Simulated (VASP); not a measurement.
## K(110): what the settings do to the work function

How far does the level below the vacuum of K(110) depend on the numerical settings, and how far on the functional?

Method: PBE; plane waves and PAW (K_pv), in the first sound run; inputs show where later runs differ, in VASP 6.6.1.

### Step 1. The starting structure

The cell holds 7 atoms: 7 K. Cell: a = 4.529 Å, b = 4.529 Å, c = 40.189 Å, α = 90.0°, β = 90.0°, γ = 70.5°. Vacuum lies along c.

### Step 2. The base run

The base run sets the number that all others are held against.

The input, INCAR:

```
SYSTEM = K
PREC = Normal
ENCUT = 350
EDIFF = 1E-06
NELM = 120
ISMEAR = 1
SIGMA = 0.1
LREAL = .FALSE.
ALGO = Normal
GGA = PE
NBANDS = 31
LORBIT = 11
LWAVE = .FALSE.
LCHARG = .FALSE.
KPAR = 4
IDIPOL = 3
LDIPOL = .TRUE.
DIPOL = 0.5 0.5 0.5
LVHAR = .TRUE.
LVACPOTAV = .TRUE.
NEDOS = 1500
```

The input, POSCAR:

```
K
1.0
    3.6981684656     -2.6150000000      0.0000000000
    3.6981684656      2.6150000000      0.0000000000
    0.0000000000      0.0000000000     40.1890107936
K
7
Direct
    0.0000000000      0.0000000000      0.2239418145
    0.5000000000      0.5000000000      0.3159612097
    0.0000000000      0.0000000000      0.4079806048
    0.5000000000      0.5000000000      0.5000000000
    0.0000000000      0.0000000000      0.5920193952
    0.5000000000      0.5000000000      0.6840387903
    0.0000000000      0.0000000000      0.7760581855
```

The input, KPOINTS:

```
Automatic mesh
0
Gamma
6 6 1
0 0 0
```

PAW data sets: K_pv (PBE family, release 64).

The run is started by

```console
$ mpirun -np 4 vasp_std
```

What it wrote:

```text
[banner, memory and clock lines left out]
running    4 mpi-ranks, on    1 nodes
 distrk:  each k-point on    1 cores,    4 groups
 distr:  one band on    1 cores,    1 groups

 POSCAR found type information on POSCAR K
 POSCAR found :  1 types and       7 ions
 LDA part: xc-table for (Slater+PW92), standard interpolation
 POSCAR, INCAR and KPOINTS ok, starting setup
 FFT: planning ... GRIDC
 FFT: planning ... GRID_SOFT
 FFT: planning ... GRID
 WAVECAR not read
 entering main loop
       N       E                     dE             d eps       ncg     rms          rms(c)
DAV:   1     0.106663477937E+03    0.10666E+03   -0.17020E+04  1118   0.830E+02
DAV:   2    -0.361345393611E+01   -0.11028E+03   -0.10523E+03   911   0.172E+02
DAV:   3    -0.695779610067E+01   -0.33443E+01   -0.31926E+01  1015   0.254E+01
DAV:   4    -0.705373945895E+01   -0.95943E-01   -0.95598E-01  1001   0.393E+00
DAV:   5    -0.705902131340E+01   -0.52819E-02   -0.52815E-02  1079   0.689E-01    0.389E+00
DAV:   6    -0.735098748392E+01   -0.29197E+00   -0.50104E+00   998   0.693E+00    0.302E+00
DAV:   7    -0.716499996248E+01    0.18599E+00   -0.71367E+00  1034   0.228E+00    0.248E+00
DAV:   8    -0.690255330565E+01    0.26245E+00   -0.98373E-01  1021   0.189E+00    0.525E-01
DAV:   9    -0.689663420787E+01    0.59191E-02   -0.38090E-02  1036   0.562E-01    0.284E-01
DAV:  10    -0.689482745874E+01    0.18067E-02   -0.95882E-03   962   0.421E-01    0.731E-02
DAV:  11    -0.689508995000E+01   -0.26249E-03   -0.16465E-03   973   0.127E-01    0.460E-02
DAV:  12    -0.689531313432E+01   -0.22318E-03   -0.81269E-04   940   0.923E-02    0.351E-02
DAV:  13    -0.689534297595E+01   -0.29842E-04   -0.66708E-04   959   0.752E-02    0.180E-02
DAV:  14    -0.689538814307E+01   -0.45167E-04   -0.14091E-04   919   0.371E-02    0.140E-02
DAV:  15    -0.689544790433E+01   -0.59761E-04   -0.13877E-04   904   0.303E-02    0.110E-02
DAV:  16    -0.689546303618E+01   -0.15132E-04   -0.25665E-05   826   0.159E-02    0.538E-03
DAV:  17    -0.689548493375E+01   -0.21898E-04   -0.13249E-05   730   0.135E-02    0.345E-03
DAV:  18    -0.689549472322E+01   -0.97895E-05   -0.22358E-06   697   0.496E-03    0.146E-03
DAV:  19    -0.689550328189E+01   -0.85587E-05   -0.35274E-06   654   0.467E-03    0.967E-04
DAV:  20    -0.689550913016E+01   -0.58483E-05   -0.86168E-07   550   0.177E-03    0.620E-04
DAV:  21    -0.689551330258E+01   -0.41724E-05   -0.58348E-07   529   0.162E-03    0.352E-04
DAV:  22    -0.689551700713E+01   -0.37045E-05   -0.12865E-07   487   0.881E-04    0.306E-04
DAV:  23    -0.689551850050E+01   -0.14934E-05   -0.78352E-08   480   0.602E-04    0.124E-04
DAV:  24    -0.689551885602E+01   -0.35552E-06   -0.24076E-08   487   0.385E-04
|                                                                             |
|           W    W    AA    RRRRR   N    N  II  N    N   GGGG   !!!           |
|           W    W   A  A   R    R  NN   N  II  NN   N  G    G  !!!           |
|           W    W  A    A  R    R  N N  N  II  N N  N  G       !!!           |
|           W WW W  AAAAAA  RRRRR   N  N N  II  N  N N  G  GGG   !            |
|           WW  WW  A    A  R   R   N   NN  II  N   NN  G    G                |
|           W    W  A    A  R    R  N    N  II  N    N   GGGG   !!!           |
|                                                                             |
|     Did not find any points to average over, which means that no vacuum     |
|     field-free region was found. Please increase the size of  your cell     |
|     in the dimension of the dipole correction to obtain accurate            |
|     workfunction values.                                                    |
|                                                                             |

   1 F= -.68955189E+01 E0= -.68951233E+01  d E =-.118672E-02
```

It took 91 s on 4 MPI ranks of AMD EPYC 7R43, shared host; peak memory 1.5 GiB.

The logs omit lines about the potential files and the build; timing stands in the text.

Parts of OUTCAR (step 2):

```text
ion  position               nearest neighbor table
   1  0.000  0.000  0.224-   2 4.53   2 4.53   2 5.23   2 5.23
   2  0.500  0.500  0.316-   3 4.53   3 4.53   1 4.53   1 4.53   3 5.23   3 5.23   1 5.23   1 5.23

  LATTYP: Found a base centered orthorhombic cell.
 ALAT       =     5.2300000000
 B/A-ratio  =     1.4142135624
 C/A-ratio  =     7.6843232875

 Subroutine GETGRP returns: Found  8 space group operations
 (whereof  8 operations were pure point group operations)

The static configuration has the point symmetry D_2h.

 Found     13 irreducible k-points:

   k-points           NKPTS =     13   k-points in BZ     NKDIM =     13   number of bands    NBANDS=     31

   dimension x,y,z NGX =    24 NGY =   24 NGZ =  192
   dimension x,y,z NGXF=    48 NGYF=   48 NGZF=  384

   ENCUT  =  350.0 eV  25.72 Ry    5.07 a.u.   6.91  6.91 61.31*2*pi/ulx,y,z

   NELECT =      49.0000    total number of electrons

 k-points in reciprocal lattice and weights: Automatic mesh
   0.00000000  0.00000000  0.00000000       0.028
   0.16666667  0.00000000  0.00000000       0.111
   0.33333333  0.00000000  0.00000000       0.111
   0.50000000  0.00000000  0.00000000       0.056
   0.16666667  0.16666667  0.00000000       0.056
   0.33333333  0.16666667  0.00000000       0.111
   0.50000000  0.16666667  0.00000000       0.111
  -0.33333333  0.16666667  0.00000000       0.111
  -0.16666667  0.16666667  0.00000000       0.056
   0.33333333  0.33333333  0.00000000       0.056
   0.50000000  0.33333333  0.00000000       0.111
  -0.33333333  0.33333333  0.00000000       0.056
   0.50000000  0.50000000  0.00000000       0.028

 dipolmoment           0.000000      0.000000     -0.000000 electrons x Angstroem

 average (electrostatic) potential at core
       1 -17.9506       2 -17.7414       3 -17.7286       4 -17.7172       5 -17.7286
       6 -17.7414       7 -17.9506

 E-fermi :  -1.5352

 k-point     1 :       0.0000    0.0000    0.0000
  band No.  band energies     occupation
    ...
     24      -3.3240      2.00000
     25      -2.9767      2.00000
     26      -2.5472      2.00000
     27      -2.0661      2.00000
     28      -1.5457      1.17705
     29      -0.8889     -0.00000
     30      -0.5157     -0.00000
     31      -0.0232     -0.00000

 k-point     2 :       0.1667    0.0000    0.0000
  band No.  band energies     occupation
    ...
     23      -3.3042      2.00000
     24      -3.0683      2.00000
     25      -2.7262      2.00000
     26      -2.3020      2.00000
     27      -1.8265      2.00030
     28      -1.3119     -0.00702
     29      -0.7412     -0.00000
     30      -0.3192     -0.00000
     31       0.1464     -0.00000

 k-point     3 :       0.3333    0.0000    0.0000
  band No.  band energies     occupation
    ...
     22      -2.6858      2.00000
     23      -2.5604      2.00000
     24      -2.3395      2.00000
     25      -2.0161      2.00000
     26      -1.6118      1.96204
     27      -1.1585     -0.00000
     28      -0.6763     -0.00000
     29      -0.3044     -0.00000
     30      -0.2286     -0.00000
     31      -0.1307     -0.00000

  Total        0.3784344      0.0472020      0.3181257      0.0000000      0.0000000      0.0000000
  in kB        0.7800196      0.0972916      0.6557127      0.0000000      0.0000000      0.0000000
  external PRESSURE =       0.5110080 kB  Pullay stress =       0.0000000 kB

  energy-cutoff  :      350.00
  volume of cell :      777.31
      direct lattice vectors                 reciprocal lattice vectors
     3.698168466 -2.615000000  0.000000000     0.135202061 -0.191204589  0.000000000
     3.698168466  2.615000000  0.000000000     0.135202061  0.191204589  0.000000000
     0.000000000  0.000000000 40.189010794     0.000000000  0.000000000  0.024882424

 POSITION                                       TOTAL-FORCE (eV/Angst)
 -----------------------------------------------------------------------------------
      0.00000      0.00000      9.00000        -0.000000     -0.000000     -0.018994
      3.69817      0.00000     12.69817         0.000000     -0.000000      0.010833
      0.00000      0.00000     16.39634        -0.000000     -0.000000     -0.007682
      3.69817      0.00000     20.09451        -0.000000      0.000000      0.000000
      0.00000      0.00000     23.79267         0.000000     -0.000000      0.007682
      3.69817      0.00000     27.49084         0.000000     -0.000000     -0.010833
      0.00000      0.00000     31.18901        -0.000000     -0.000000      0.018994
 -----------------------------------------------------------------------------------
    total drift:                                0.000000      0.000000      0.000000

  FREE ENERGIE OF THE ION-ELECTRON SYSTEM (eV)
  ---------------------------------------------------
  free  energy   TOTEN  =        -6.8955188560 eV

  energy  without entropy=       -6.8943321371  energy(sigma->0) =       -6.89512328

 vacuum level on the upper side and lower side of the slab         0.838         0.838

 total charge
# of ion       s       p       d       tot
------------------------------------------
    1        0.159   5.992   0.009   6.159
    2        0.151   6.010   0.013   6.174
    3        0.150   6.012   0.012   6.175
    4        0.154   6.011   0.011   6.176
    5        0.150   6.012   0.012   6.175
    6        0.151   6.010   0.013   6.174
    7        0.159   5.992   0.009   6.159
--------------------------------------------------
tot          1.073  42.040   0.078  43.192

[... 3 further parts left out ...]
```

This run has no spin polarisation. Its electron count is odd, so without a moment it is a metal by construction.

Numbers from this step:

| Item | Value |
| --- | --- |
| electronic cycles | 24 |
| electrons | 49 |
| free energy (TOTEN) | -6.896 eV |
| energy at zero smearing | -6.895 eV |
| Fermi energy | -1.535 eV |
| metallic | yes |
| dipole moment | 0, 0, 0 e·Å |
| vacuum levels | 0.838, 0.838 eV |
| work functions of the upper and lower face | 2.373, 2.373 eV |
| highest filled level below the vacuum | 2.373 eV |

Zero at the Fermi level. Planar average of the electrostatic potential against height:

```csv
height (Å),planar average of the electrostatic potential (eV)
0,2.37
1,2.37
2,2.37
3,2.37
4,2.37
5,2.35
6,2.26
7,1.85
8,0.591
9,0.846
10,0.916
11,1.71
12,0.784
13,0.918
14,1.38
15,1.50
16,0.900
17,0.841
18,1.69
19,1.03
20,0.967
21,0.876
22,1.78
23,0.825
24,0.932
25,1.21
26,1.64
27,0.889
28,0.824
29,1.55
30,1.15
31,0.864
32,0.543
33,1.68
34,2.22
35,2.34
36,2.37
37,2.37
38,2.37
39,2.37
40,2.37
```

Density of states in the PAW spheres, an atom over height of the layer and energy from the Fermi level.

Ten even steps from '0' (0.000 states/eV) to '9' (0.258 states/eV), each cell a mean:
```
9899989
8998998
6565656
4445444
4554554
2222222
0111110
0000000
0000000
0000000
0000000
0000000
0000000
0000000
0000000
0000000
0000000
0000000
0000000
0000000
0000000
0000000
```
Columns: height of the layer (Å) from 9 to 31.2; rows upwards: energy from the Fermi level (eV) from -7.9 to 0.5.

The highest filled level lies 2.37 eV below the vacuum at the upper face.

The map of layer states is cut here 0.5 eV above the Fermi level, so it leaves out the states above that.

### Step 3. Another mesh, mesh points along a 3, k-mesh 3×3×1

The mesh decides how well the Fermi level or the band edge is found.

Edit INCAR of step 2 so:

```diff
@@ -14,3 +14,3 @@
 LCHARG = .FALSE.
-KPAR = 4
+NCORE = 4
 IDIPOL = 3
@@ -20,2 +20 @@
 LVACPOTAV = .TRUE.
-NEDOS = 1500
```

POSCAR is that of step 2.

The input, KPOINTS:

```
Automatic mesh
0
Gamma
3 3 1
0 0 0
```

The run is started by

```console
$ mpirun -np 4 vasp_std
```

What it wrote:

```text
[banner, memory and clock lines left out]
running    4 mpi-ranks, on    1 nodes
 distrk:  each k-point on    4 cores,    1 groups
 distr:  one band on    4 cores,    1 groups

 POSCAR found type information on POSCAR K
 POSCAR found :  1 types and       7 ions
 LDA part: xc-table for (Slater+PW92), standard interpolation
 POSCAR, INCAR and KPOINTS ok, starting setup
 FFT: planning ... GRIDC
 FFT: planning ... GRID_SOFT
 FFT: planning ... GRID
 WAVECAR not read
 entering main loop
       N       E                     dE             d eps       ncg     rms          rms(c)
DAV:   1     0.102664878482E+03    0.10266E+03   -0.17030E+04   344   0.828E+02
DAV:   2    -0.461032495612E+01   -0.10728E+03   -0.10278E+03   283   0.168E+02
DAV:   3    -0.729171304583E+01   -0.26814E+01   -0.26315E+01   305   0.245E+01
DAV:   4    -0.737632715087E+01   -0.84614E-01   -0.84542E-01   321   0.397E+00
DAV:   5    -0.737924923292E+01   -0.29221E-02   -0.29217E-02   329   0.608E-01    0.375E+00
DAV:   6    -0.733793105678E+01    0.41318E-01   -0.21934E+00   306   0.457E+00    0.219E+00
DAV:   7    -0.742699062106E+01   -0.89060E-01   -0.33453E+00   313   0.238E+00    0.203E+00
DAV:   8    -0.719923653262E+01    0.22775E+00   -0.15133E+00   329   0.156E+00    0.298E-01
DAV:   9    -0.719400417449E+01    0.52324E-02   -0.39483E-02   277   0.503E-01    0.131E-01
DAV:  10    -0.719296909298E+01    0.10351E-02   -0.96403E-03   305   0.218E-01    0.987E-02
DAV:  11    -0.719294570588E+01    0.23387E-04   -0.34240E-03   291   0.152E-01    0.510E-02
DAV:  12    -0.719296706696E+01   -0.21361E-04   -0.25224E-03   297   0.916E-02    0.281E-02
DAV:  13    -0.719324846625E+01   -0.28140E-03   -0.46320E-04   300   0.557E-02    0.161E-02
DAV:  14    -0.719339823253E+01   -0.14977E-03   -0.31265E-04   269   0.302E-02    0.104E-02
DAV:  15    -0.719346192276E+01   -0.63690E-04   -0.63654E-05   253   0.204E-02    0.447E-03
DAV:  16    -0.719348724857E+01   -0.25326E-04   -0.14940E-05   200   0.819E-03    0.293E-03
DAV:  17    -0.719350707624E+01   -0.19828E-04   -0.62305E-06   226   0.529E-03    0.155E-03
DAV:  18    -0.719351723216E+01   -0.10156E-04   -0.49810E-06   184   0.376E-03    0.102E-03
DAV:  19    -0.719352592666E+01   -0.86945E-05   -0.25469E-06   198   0.287E-03    0.576E-04
DAV:  20    -0.719353298528E+01   -0.70586E-05   -0.22691E-07   145   0.101E-03    0.355E-04
DAV:  21    -0.719353912686E+01   -0.61416E-05   -0.24575E-07   145   0.862E-04    0.196E-04
DAV:  22    -0.719354250078E+01   -0.33739E-05   -0.16220E-07   145   0.709E-04    0.129E-04
DAV:  23    -0.719354276038E+01   -0.25961E-06   -0.11610E-08   166   0.288E-04
 [... a notice as in an earlier step ...]

   1 F= -.71935428E+01 E0= -.71891865E+01  d E =-.130689E-01
```

Wall time 26 s (4 MPI ranks); peak memory 0.58 GiB; 99 s of CPU time.

Parts of OUTCAR (step 3):

```text
The static configuration has the point symmetry D_2h.

 Found      4 irreducible k-points:

   k-points           NKPTS =      4   k-points in BZ     NKDIM =      4   number of bands    NBANDS=     31

   NELECT =      49.0000    total number of electrons

 dipolmoment           0.000000      0.000000      0.000000 electrons x Angstroem

 E-fermi :  -1.5973

 k-point     1 :       0.0000    0.0000    0.0000
  band No.  band energies     occupation
    ...
     23      -3.5131      2.00000
     24      -3.2575      2.00000
     25      -2.9181      2.00000
     26      -2.5218      2.00000
     27      -2.0314      2.00000
     28      -1.5142      0.00501
     29      -0.8617     -0.00000
     30      -0.4927     -0.00000
     31      -0.0045     -0.00000

 k-point     2 :       0.3333    0.0000    0.0000
  band No.  band energies     occupation
    ...
     22      -2.6638      2.00000
     23      -2.5100      2.00000
     24      -2.2722      2.00000
     25      -1.9569      2.00000
     26      -1.5877      0.83909
     27      -1.1273     -0.00000
     28      -0.6397     -0.00000
     29      -0.2728     -0.00000
     30      -0.2063     -0.00000
     31      -0.0829     -0.00000

  Total        1.2815233     -0.7168346     -0.2177806      0.0000000      0.0000000      0.0000000
  in kB        2.6414439     -1.4775217     -0.4488840      0.0000000      0.0000000      0.0000000
  external PRESSURE =       0.2383461 kB  Pullay stress =       0.0000000 kB

 POSITION                                       TOTAL-FORCE (eV/Angst)
 -----------------------------------------------------------------------------------
      0.00000      0.00000      9.00000         0.000000     -0.000000      0.039346
      3.69817      0.00000     12.69817        -0.000000     -0.000000     -0.051103
      0.00000      0.00000     16.39634        -0.000000     -0.000000      0.013772
      3.69817      0.00000     20.09451         0.000000      0.000000     -0.000000
      0.00000      0.00000     23.79267         0.000000     -0.000000     -0.013772
      3.69817      0.00000     27.49084        -0.000000     -0.000000      0.051103
      0.00000      0.00000     31.18901         0.000000     -0.000000     -0.039346
 -----------------------------------------------------------------------------------
    total drift:                                0.000000      0.000000      0.000000

  FREE ENERGIE OF THE ION-ELECTRON SYSTEM (eV)
  ---------------------------------------------------
  free  energy   TOTEN  =        -7.1935427604 eV

  energy  without entropy=       -7.1804738735  energy(sigma->0) =       -7.18918646

 vacuum level on the upper side and lower side of the slab         0.752         0.752

 total charge
# of ion       s       p       d       tot
------------------------------------------
    1        0.162   5.992   0.008   6.162
    2        0.149   6.007   0.012   6.169
    3        0.158   6.008   0.010   6.176
    4        0.152   6.009   0.011   6.172
    5        0.158   6.008   0.010   6.176
    6        0.149   6.007   0.012   6.169
    7        0.162   5.992   0.008   6.162
--------------------------------------------------
tot          1.091  42.023   0.072  43.186

[... 6 parts as in an earlier step ...]

[... 4 further parts left out ...]
```

This step gave:

```yaml
electronic_cycles: 23
free_energy_toten: -7.194 eV
energy_at_zero_smearing: -7.189 eV
fermi_energy: -1.597 eV
vacuum_levels: 0.752, 0.752 eV
work_functions_of_the_upper_and_lower_face: 2.349, 2.349 eV
highest_filled_level_below_the_vacuum: 2.349 eV
```

Force by atom:

```csv
atom,x (eV/Å),y (eV/Å),z (eV/Å),size
K1,0.0000,0.0000,0.0393,0.0393
K2,0.0000,0.0000,-0.0511,0.0511
K3,0.0000,0.0000,0.0138,0.0138
K4,0.0000,0.0000,0.0000,0.0000
K5,0.0000,0.0000,-0.0138,0.0138
K6,0.0000,0.0000,0.0511,0.0511
K7,0.0000,0.0000,-0.0393,0.0393
```

Against the base run its depth below the vacuum changes by -0.02 eV and the energy by -42.0 meV an atom.

### Step 4. Another mesh, mesh points along a 3, k-mesh 3×3×1 (run 2)

INCAR is that of step 3.

POSCAR is that of step 3.

KPOINTS is that of step 3.

The run is started by

```console
$ mpirun -np 4 vasp_std
```

What it wrote:

```text
[... set-up lines as in an earlier step ...]
 entering main loop
       N       E                     dE             d eps       ncg     rms          rms(c)
[... 23 cycles as in an earlier step ...]
 [... a notice as in an earlier step ...]

   1 F= -.71935428E+01 E0= -.71891865E+01  d E =-.130689E-01
```

Run time: 28 s. Hardware: 4 MPI ranks; peak memory 0.6 GiB; 1.8 min of CPU time.

Parts of OUTCAR (step 4):

```text
[... 6 parts as in an earlier step ...]

[... 1 further part left out ...]
[key lines of the parts left out:]
E-fermi :  -1.5973
```

Against the base run its depth below the vacuum changes by -0.02 eV and the energy by -42.0 meV an atom.

[end of part 1 of 4]

[Lines on the potential files, build, host, timing and source positions are cut from VASP's logs without a mark.]

[Logs are printed without paths, hosts, clocks, repeated set-up lines and the standing remarks that a program may print on its own settings, such as how far it seeks lower states.]

[Hosts, paths, dates, database ids (printed as entryN), source tags and the programs' standing remarks are cut or masked in the printed files.]

[Runs that stopped without an error message from VASP are left out.]

[In band tables of VASP the shares of atoms and orbitals are scaled to a sum of 1 inside the atoms' spheres.]
